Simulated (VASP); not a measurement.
Output of a VASP run:

### OUTCAR
```
 ion  position               nearest neighbor table
   1  0.000  0.000  0.000-   2 2.41   2 2.41   2 2.41   2 2.41   2 2.41   2 2.41
   2  0.500  0.500  0.500-   1 2.41   1 2.41   1 2.41   1 2.41   1 2.41   1 2.41
  LATTYP: Found a face centered cubic cell.
 ALAT       =     4.8102482394
 Subroutine PRICEL returns:
 Original cell was already a primitive cell.
 Subroutine GETGRP returns: Found 48 space group operations
The static configuration has the point symmetry O_h .
The dynamic configuration has the point symmetry O_h .
 Subroutine INISYM returns: Found 48 space group operations
 Subroutine IBZKPT returns following result:
 Found     35 irreducible k-points:

 Following reciprocal coordinates:
            Coordinates               Weight
  0.000000  0.000000  0.000000      1.000000
  0.111111  0.000000  0.000000      8.000000
  0.222222  0.000000  0.000000      8.000000
  0.333333  0.000000  0.000000      8.000000
  0.444444  0.000000  0.000000      8.000000
  0.111111  0.111111  0.000000      6.000000
  0.222222  0.111111  0.000000     24.000000
  0.333333  0.111111  0.000000     24.000000
  0.444444  0.111111  0.000000     24.000000
 -0.444444  0.111111  0.000000     24.000000
 -0.333333  0.111111  0.000000     24.000000
 -0.222222  0.111111  0.000000     24.000000
 -0.111111  0.111111  0.000000     12.000000
  0.222222  0.222222  0.000000      6.000000
  0.333333  0.222222  0.000000     24.000000
  0.444444  0.222222  0.000000     24.000000
 -0.444444  0.222222  0.000000     24.000000
 -0.333333  0.222222  0.000000     24.000000
 -0.222222  0.222222  0.000000     12.000000
  0.333333  0.333333  0.000000      6.000000
  0.444444  0.333333  0.000000     24.000000
 -0.444444  0.333333  0.000000     24.000000
 -0.333333  0.333333  0.000000     12.000000
  0.444444  0.444444  0.000000      6.000000
 -0.444444  0.444444  0.000000     12.000000
  0.333333  0.222222  0.111111     24.000000
  0.444444  0.222222  0.111111     48.000000
 -0.444444  0.222222  0.111111     48.000000
  0.444444  0.333333  0.111111     24.000000
 -0.444444  0.333333  0.111111     48.000000
 -0.333333  0.333333  0.111111     48.000000
 -0.222222  0.333333  0.111111     24.000000
 -0.444444  0.444444  0.111111     24.000000
 -0.333333  0.444444  0.111111     24.000000
 -0.333333  0.444444  0.222222     24.000000
   k-points           NKPTS =     35   k-points in BZ     NKDIM =     35   number of bands    NBANDS=     12
   number of dos      NEDOS =    301   number of ions     NIONS =      2
   total plane-waves  NPLWV =  21952
   dimension x,y,z NGX =    28 NGY =   28 NGZ =   28
   dimension x,y,z NGXF=    56 NGYF=   56 NGZF=   56
   ions per type =               1   1
   PREC   = accura    normal or accurate (medium, high low for compatibility)
   ISTART =      0    job   : 0-new  1-cont  2-samecut
   ICHARG =      2    charge: 1-file 2-atom 10-const
   ISPIN  =      1    spin polarized calculation?
   LNONCOLLINEAR =      F non collinear calculations
   LSORBIT =      F    spin-orbit coupling
   INIWAV =      1    electr: 0-lowe 1-rand  2-diag
   ENCUT  =  620.0 eV  45.57 Ry    6.75 a.u.   6.91  6.91  6.91*2*pi/ulx,y,z
   NELM   =    100;   NELMIN=  2; NELMDL= -5     # of ELM steps
   EDIFF  = 0.1E-05   stopping-criterion for ELM
   LREAL  =      F    real-space projection
   NLSPLINE    = F    spline interpolate recip. space projectors
   LMAXMIX     =    4 max onsite mixed and CHGCAR
   VOSKOWN=      0    Vosko Wilk Nusair interpolation
   EDIFFG = -.2E-01   stopping-criterion for IOM
   NSW    =     40    number of steps for IOM
   NBLOCK =      1;   KBLOCK =     40    inner block; outer block
   IBRION =      2    ionic relax: 0-MD 1-quasi-New 2-CG
   NFREE  =      1    steps in history (QN), initial steepest desc. (CG)
   ISIF   =      3    stress and relaxation
   ISYM   =      2    0-nonsym 1-usesym 2-fastsym
   TEIN   =    0.0    initial temperature
   TEBEG  =    0.0;   TEEND  =   0.0 temperature during run
...
```

**OSZICAR**
```
       N       E                     dE             d eps       ncg     rms          rms(c)
DAV:   1     0.646306590657E+02    0.64631E+02   -0.98567E+03   840   0.155E+03
DAV:   2    -0.181331979472E+02   -0.82764E+02   -0.76188E+02  1012   0.295E+02
DAV:   3    -0.223461733950E+02   -0.42130E+01   -0.41730E+01  1140   0.596E+01
DAV:   4    -0.224910312785E+02   -0.14486E+00   -0.14477E+00  1072   0.104E+01
DAV:   5    -0.224945488502E+02   -0.35176E-02   -0.35174E-02  1072   0.133E+00    0.357E+01
DAV:   6    -0.193011190077E+02    0.31934E+01   -0.15792E+01  1024   0.310E+01    0.350E+01
DAV:   7    -0.191469384154E+02    0.15418E+00   -0.12265E+00  1044   0.856E+00    0.253E+01
DAV:   8    -0.191293772062E+02    0.17561E-01   -0.24367E-01  1056   0.482E+00    0.800E+00
DAV:   9    -0.191198637720E+02    0.95134E-02   -0.39238E-02  1076   0.170E+00    0.750E-01
DAV:  10    -0.191198847921E+02   -0.21020E-04   -0.54630E-04  1056   0.245E-01    0.644E-01
DAV:  11    -0.191199668145E+02   -0.82022E-04   -0.89306E-04   944   0.330E-01    0.902E-02
DAV:  12    -0.191199621781E+02    0.46364E-05   -0.74809E-05   984   0.880E-02    0.111E-01
DAV:  13    -0.191199618318E+02    0.34630E-06   -0.54286E-06  1108   0.232E-02
   1 F= -.18251598E+02 E0= -.18251510E+02  d E =-.182516E+02
```

File OUTCAR:
```
------------------------ aborting loop because EDIFF is reached ----------------------------------------
  FORCE on cell =-STRESS in cart. coord.  units (eV):
  Direction    XX          YY          ZZ          XY          YZ          ZX
  --------------------------------------------------------------------------------------
  Total        0.8565807      0.8565807      0.8565807      0.0000000      0.0000000     -0.0000000
  in kB       49.3215131     49.3215131     49.3215131      0.0000000      0.0000000     -0.0000000
  external PRESSURE =      -0.6784869 kB  Pullay stress =      50.0000000 kB
  volume of cell :       27.83
      direct lattice vectors                 reciprocal lattice vectors
     0.000000000  2.405124120  2.405124120    -0.207889479  0.207889479  0.207889479
     2.405124120  0.000000000  2.405124120     0.207889479 -0.207889479  0.207889479
     2.405124120  2.405124120  0.000000000     0.207889479  0.207889479 -0.207889479
 POSITION                                       TOTAL-FORCE (eV/Angst)
 -----------------------------------------------------------------------------------
      0.00000      0.00000      0.00000         0.000000     -0.000000      0.000000
      2.40512      2.40512      2.40512        -0.000000      0.000000     -0.000000
 -----------------------------------------------------------------------------------
    total drift:                                0.000000      0.000000      0.000000
  FREE ENERGIE OF THE ION-ELECTRON SYSTEM (eV)
  ---------------------------------------------------
  free  energy   TOTEN  =       -19.1199618318 eV

  energy  without entropy=      -19.1197867645  energy(sigma->0) =      -19.11987430
  enthalpy is  TOTEN    =       -18.2515976557 eV   P V=        0.8683641760

 reached required accuracy - stopping structural energy minimisation
```
(Selected blocks of OUTCAR.)

File POSCAR:
```
YN
1
   -0.0000000000     2.4051241197     2.4051241197
    2.4051241197    -0.0000000000     2.4051241197
    2.4051241197     2.4051241197     0.0000000000
Y N
1 1
Direct
  0.0000000000   0.0000000000   0.0000000000
  0.5000000000   0.5000000000   0.5000000000
```

**Question.** Write an INCAR and KPOINTS that could have produced this output.

**Answer.** One answer among several that fit: the input of the run itself, PBEsol GGA, plane waves, VASP's PBE PAW potentials (set 64).

**KPOINTS**
```
kpoints
0
Gamma
  9 9 9
```

### INCAR
```
ALGO  =  Normal
EDIFF  =  1E-6
EDIFFG  =  -0.02
ENCUT  =  620
GGA  =  PS
IBRION  =  2
ISIF  =  3
ISMEAR  =  0
LASPH  =  .True.
LCHARG  =  .False.
LMAXMIX  =  4
LREAL  =  .False.
LWAVE  =  .False.
NELM  =  100
NSW  =  40
PREC  =  Accurate
PSTRESS  =  50
SIGMA  =  0.05
SYSTEM  =  YN
```

POTCAR, in this order: Y_sv N (PBE.64 set). Program: vasp_std.

The compound is YN in the rock salt structure. It was relaxed first under an external pressure of 5 GPa.
